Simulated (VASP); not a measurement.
These are PBEsol GGA, VASP's PBE PAW potentials (set 64) (plane waves; VASP) values and carry that method's errors.

Gaps are without spin-orbit coupling.

Question: Order these relaxed crystals by band gap, smallest first: CdS, F-43m (216); PtCl2, Pnnm (58); Ge3PbSe4, Pm (6); Na2Te, Fm-3m (225).

Answer: Ge3PbSe4, Pm (6) (0.48 eV), PtCl2, Pnnm (58) (0.85 eV), CdS, F-43m (216) (1.01 eV), Na2Te, Fm-3m (225) (2.01 eV)
